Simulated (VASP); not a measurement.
# GeClF: screened Coulomb integrals of an active space by constrained RPA

GeClF, molecule in box, 3 atoms in the cell.

| Functional | Screened Coulomb integral, mean over all pairs of target states (eV) | Bare Coulomb integral, mean over all pairs (eV) | Screened exchange between different states, mean (eV) | Bare exchange between different states, mean (eV) | Time (s) |
|---|---|---|---|---|---|
| LDA | 6.74 | 9.01 | 0.43 | 0.72 | 87 |
| PBE | 6.74 | 9.00 | 0.44 | 0.73 | 113 |
| r2SCAN | 6.99 | 9.10 | 0.48 | 0.78 | 234 |
| PBE0 | 7.26 | 9.05 | 0.54 | 0.82 | 111 |
| HSE06 | 7.07 | 9.06 | 0.53 | 0.82 | 124 |

Limits: the cutoff lies under the usual one of these potentials, so the numbers hold a basis-set error; the molecule sits in a small periodic box, and no larger one was tried.

## Input of the first row

INCAR.step1:
```
SYSTEM = GeClF
ENCUT    = 420            ! plane-wave cutoff, eV
PREC     = Accurate       ! precision mode
ISMEAR   = -1             ! smearing method
SIGMA    = 0.02           ! smearing width, eV
LASPH    = .True.         ! aspherical terms in the spheres
EDIFF    = 1E-7           ! SCF threshold, eV
GGA      = CA             ! functional
ALGO     = Normal         ! electronic algorithm
NELM     = 150            ! most SCF steps
LWAVE    = .True.         ! write WAVECAR
LCHARG   = .False.        ! write CHGCAR
```

INCAR.step2, as INCAR.step1 but for:
```
- ALGO = Normal
- NELM = 150
+ ALGO = Exact
+ NELM = 1
+ NBANDS = 134
+ LOPTICS = .True.
```

INCAR.step3:
```
SYSTEM = GeClF
ENCUT    = 420            ! plane-wave cutoff, eV
PREC     = Accurate       ! precision mode
ISMEAR   = -1             ! smearing method
SIGMA    = 0.02           ! smearing width, eV
LASPH    = .True.         ! aspherical terms in the spheres
GGA      = CA             ! functional
ALGO     = CRPA           ! electronic algorithm
NBANDS   = 136            ! bands
ENCUTGW  = 90             ! cutoff of the response function
PRECFOCK = Fast         
LOCALIZED_BASIS= BLOCH        
LWAVE    = .False.        ! write WAVECAR
LCHARG   = .False.        ! write CHGCAR
NCRPA_BANDS= 14 15        
NTARGET_STATES= 14 15         
```

KPOINTS:
```
k-points
0
Gamma
  1 1 1
```

POSCAR:
```
GeClF
1.0
    6.4000000000      0.0000000000      0.0000000000
    0.0000000000      7.9400000000      0.0000000000
    0.0000000000      0.0000000000      5.6200000000
F Ge Cl
1 1 1
Direct
    0.5267187500      0.6849999900      0.5548487500
    0.3902812500      0.5108060500      0.4451512500
    0.6097187500      0.3150000100      0.5521441300
```

Commands (each step's output is kept before the next begins):
```
cat potpaw_LDA.64/F_GW/POTCAR potpaw_LDA.64/Ge_d_GW/POTCAR potpaw_LDA.64/Cl_GW/POTCAR > POTCAR
cp INCAR.step1 INCAR
mpirun -np 4 vasp_std > vasp.out
cp INCAR.step2 INCAR
mpirun -np 4 vasp_std > vasp.out
cp INCAR.step3 INCAR
mpirun -np 4 vasp_std > vasp.out
```

Changes of the last row against the first:
```
(all steps)
- GGA = CA
+ GGA = PE
+ LHFCALC = True
+ HFSCREEN = 0.2
- cat potpaw_LDA.64/F_GW/POTCAR potpaw_LDA.64/Ge_d_GW/POTCAR potpaw_LDA.64/Cl_GW/POTCAR > POTCAR
+ cat potpaw_PBE.64/F_GW/POTCAR potpaw_PBE.64/Ge_d_GW/POTCAR potpaw_PBE.64/Cl_GW/POTCAR > POTCAR
```

VASP 6.6.1 took 87 s on 4 cores (Intel Xeon 6975P-C (Granite Rapids)), a shared host.
